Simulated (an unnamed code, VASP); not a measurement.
# Al2O3 (glassy Al2O3): VASP beside the unnamed code, part 2 of 2

Aim: how closely do two programs agree when they are given the same cell, functional and k mesh? Of the first pair: The structure shown is the start of the unnamed-code relaxation below; VASP solves that cell, so the two are compared at the walk's first step.

VASP 6.6.1 and the unnamed code.

So far: The starting structure; the unnamed code: relaxation, PBE; VASP: single point, PBE, start cell, pair 1.

**4. Side by side**

Known differences besides the potentials themselves: the cutoff is 420 eV in the unnamed code and 520 eV in VASP (PREC = Accurate, projectors in real space). Total energies have different zeros and are not compared.

Forces on 9 of the 200 atoms, those with the largest forces and the largest differences (eV/Å; atoms numbered as in POSCAR):

```tsv
atom	unnamed code x, y, z	VASP x, y, z
Al12	0.032, -0.063, 0.066	0.039, -0.085, 0.079
Al17	-0.045, 0.066, -0.063	-0.054, 0.063, -0.066
Al21	-0.062, -0.073, 0.018	-0.069, -0.061, 0.029
Al30	0.013, -0.013, 0.029	-0.022, -0.017, 0.026
Al40	0.008, 0.017, -0.009	0.023, 0.037, 0.008
Al56	0.086, -0.021, -0.068	0.090, -0.017, -0.057
Al78	0.091, 0.036, -0.013	0.076, 0.037, -0.014
O102	-0.086, 0.001, -0.026	-0.098, 0.005, -0.028
O145	0.087, 0.033, -0.040	0.096, 0.038, -0.047
```

The forces differ by 7.2 meV/Å r.m.s., which is 25.6 % of the r.m.s. force of 0.028 eV/Å (both taken over all components). Moments aren't recorded for both runs of this pair, so they may hold unlike magnetic states. The cell carries a charge of -1 e against a uniform background, so its pressure also hangs on how the neutralising background is counted, and in a defect's cell a gap may be the spacing between its levels.

**5. The unnamed code: relaxation, PBE**

This run makes the geometry at which the two programs are then compared.

The structure compared here is the end of the unnamed-code relaxation.

This is the run of step 2 again, met here at its other cell.

**6. VASP: single point, PBE, relaxed atoms in a fixed cell, pair 2**

The same cell, functional, mesh and smearing now go to VASP, with its own data sets.

Input file INCAR:

```
SYSTEM = Al2O3
PREC = Accurate
ENCUT = 520
EDIFF = 1E-06
NELM = 200
ISMEAR = -1
SIGMA = 0.01
LREAL = Auto
ALGO = Normal
GGA = PE
NELECT = 961
NBANDS = 620
ISPIN = 2
MAGMOM = 0 0 0 0 0 0 0 0 0 0 0 0 0 0 0 0 0 0 0 0 0 0 0 0 0 0 0 0 0 0 0 0 0 0 0 0 0 0 0 0 0 0 0 0 0 0 0 0 0 0 0 0 0 0 0 0 0 0 0 0 0 0 0 0 0 0 0 0 0 0 0 0 0 0 0 0 0 0 0 0 0 0 0 0 0 0 0 0 0 0 0 0 0 0 0 0 0 0 0 0 0 0 0 0 0 0 0 0 0 0 0 0 0 0 0 0 0 0 0 0 0 0 0 0 0 0 0 0 0 0 0 0 0 0 0 0 0 0 0 0 0 0 0 0 0 0 0 0 0 0 0 0 0 0 0 0 0 0 0 0 0 0 0 0 0 0 0 0 0 0 0 0 0 0 0 0 0 0 0 0 0 0 0 0 0 0 0 0 0 0 0 0 0 0 0 0 0 0 0 0
LORBIT = 11
LWAVE = .FALSE.
LCHARG = .FALSE.
ISIF = 2
LASPH = .TRUE.
GGA_COMPAT = .FALSE.
```

Input file POSCAR:

```
Al2O3
1.0
   13.0461000000      0.0000000000      0.0000000000
    0.0000000000     13.0461000000      0.0000000000
    0.0000000000      0.0000000000     13.0461000000
Al O
80 120
Direct
    0.1320200000      0.6480300000      0.4949100000
    0.3897000000      0.0543300000      0.3031500000
    0.7638200000      0.1572100000      0.7441600000
    0.4503200000      0.5730900000      0.7179100000
    0.9259200000      0.5996300000      0.4378900000
    0.0907400000      0.2387500000      0.3818900000
    0.3889500000      0.8928600000      0.4979700000
    0.9414800000      0.8594400000      0.7296000000
    0.2390200000      0.1347100000      0.9633700000
    0.2237400000      0.4489700000      0.4136100000
    0.6297300000      0.7833400000      0.1898500000
    0.5319000000      0.7579400000      0.5459100000
    0.2673900000      0.4342600000      0.6494000000
    0.9451900000      0.2015200000      0.9877800000
    0.4574600000      0.8932400000      0.1282900000
    0.8763900000      0.1014900000      0.1769200000
    0.6777500000      0.5410000000      0.7734900000
    0.5006300000      0.6176500000      0.1077900000
    0.8074300000      0.3728200000      0.8711100000
    0.3449900000      0.2968400000      0.2385400000
    0.8270400000      0.4965900000      0.2510400000
    0.4834100000      0.6933900000      0.3188900000
    0.8570900000      0.7172900000      0.2313500000
    0.4832900000      0.1847500000      0.5823900000
    0.0913300000      0.6251600000      0.7251100000
    0.8509100000      0.5723700000      0.0368900000
    0.7449900000      0.7573000000      0.6441100000
    0.1621500000      0.8771200000      0.4397200000
    0.8458000000      0.5346500000      0.6627600000
    0.2378200000      0.6690300000      0.3091100000
[... 164 atom lines left out ...]
    0.4496600000      0.2991200000      0.1392400000
    0.6612400000      0.3651500000      0.8859200000
    0.6379000000      0.5852100000      0.8945000000
    0.3996700000      0.4800900000      0.6213200000
    0.8439200000      0.2613100000      0.7860500000
    0.0887800000      0.0562700000      0.4601700000
```

Input file KPOINTS:

```
Automatic mesh
0
Gamma
1 1 1
0 0 0
```

The projector-augmented-wave data sets are Al and O (PBE family, release 64).

On the command line:

```console
$ export OMP_NUM_THREADS=3
$ mpirun -np 1 vasp_gam
```

Numbers of over 12 decimals in the logs are rounded to 6 here.

The program printed:

```text
[... set-up lines as in an earlier step ...]
 entering main loop
       N       E                     dE             d eps       ncg     rms          rms(c)
DAV:   1     0.820739111529E+04    0.82074E+04   -0.56145E+05  2504   0.153E+03
DAV:   2    -0.931057545803E+03   -0.91384E+04   -0.88098E+04  3048   0.363E+02
DAV:   3    -0.165983289836E+04   -0.72878E+03   -0.72345E+03  2920   0.107E+02
DAV:   4    -0.167321939899E+04   -0.13387E+02   -0.13327E+02  2904   0.160E+01
DAV:   5    -0.167346595531E+04   -0.24656E+00   -0.24621E+00  2912   0.210E+00BRMIX: very serious problems
 the old and the new charge density differ
 old charge density:   960.00000 new  961.00000
    0.865E+01
DAV:   6    -0.146182186718E+04    0.21164E+03   -0.91038E+02  2776   0.366E+01    0.307E+01
DAV:   7    -0.146131800371E+04    0.50386E+00   -0.20672E+01  2872   0.608E+00    0.168E+01
DAV:   8    -0.146068937200E+04    0.62863E+00   -0.26840E+00  2952   0.315E+00    0.573E+00
DAV:   9    -0.146080083348E+04   -0.11146E+00   -0.70987E-01  2944   0.168E+00    0.141E+00
[...]
DAV:  16    -0.146087607438E+04   -0.20758E-04   -0.86896E-05  2792   0.198E-02    0.117E-02
DAV:  17    -0.146087607490E+04   -0.52083E-06   -0.24532E-05  2968   0.984E-03    0.831E-03
DAV:  18    -0.146087607486E+04    0.33073E-07   -0.88590E-06  2864   0.520E-03
   1 F= -.14608761E+04 E0= -.14608691E+04  d E =-.138629E-01  mag=    -0.0003
```

From OUTCAR (step 6):

```text
 magnetization (x)
# of ion       s       p       d       tot
------------------------------------------
    1       -0.000  -0.000   0.000  -0.000
    2       -0.000  -0.000   0.000  -0.000
    3       -0.000  -0.000   0.000  -0.000
    4       -0.000  -0.000   0.000  -0.000
    5       -0.000  -0.000   0.000  -0.000
    6       -0.000  -0.000   0.000  -0.000
[...]
198       -0.000   0.000   0.000  -0.000
  199       -0.000   0.000   0.000  -0.000
  200       -0.000   0.000   0.000  -0.000
--------------------------------------------------
tot         -0.000   0.000   0.000  -0.000
```

The run ends at a pressure of 1.34 GPa, with forces up to 0.046 eV/Å.

**7. Side by side**

The largest component of a force difference here is 35 meV/Å. The cell carries a charge of -1 e against a uniform background, so its pressure also hangs on how the neutralising background is counted, and in a defect's cell a gap may be the spacing between its levels.

**8. Outcome**

```json
{"r.m.s. force difference (single point, PBE, start cell, pair 1)": "7.2 meV/Å", "r.m.s. force difference (single point, PBE, relaxed atoms in a fixed cell, pair 2)": "7.2 meV/Å"}
```

The r.m.s. force difference is 7.2 meV/Å (single point, PBE, relaxed atoms in a fixed cell, pair 2), within the 12 meV/Å picked in this series as the mark of a large difference. How closely two codes agree says nothing of how well the functional describes the real material.

[Lines on the potential files, build, host, timing and source positions are cut from VASP's logs without a mark.]

[Logs are printed without paths, hosts, clocks, repeated set-up lines and the standing remarks that a program may print on its own settings, such as how far it seeks lower states.]

[Hosts, paths, dates, database ids (printed as entryN), source tags and the programs' standing remarks are cut or masked in the printed files.]

[VASP runs that did not converge can be left out without a line of their own.]
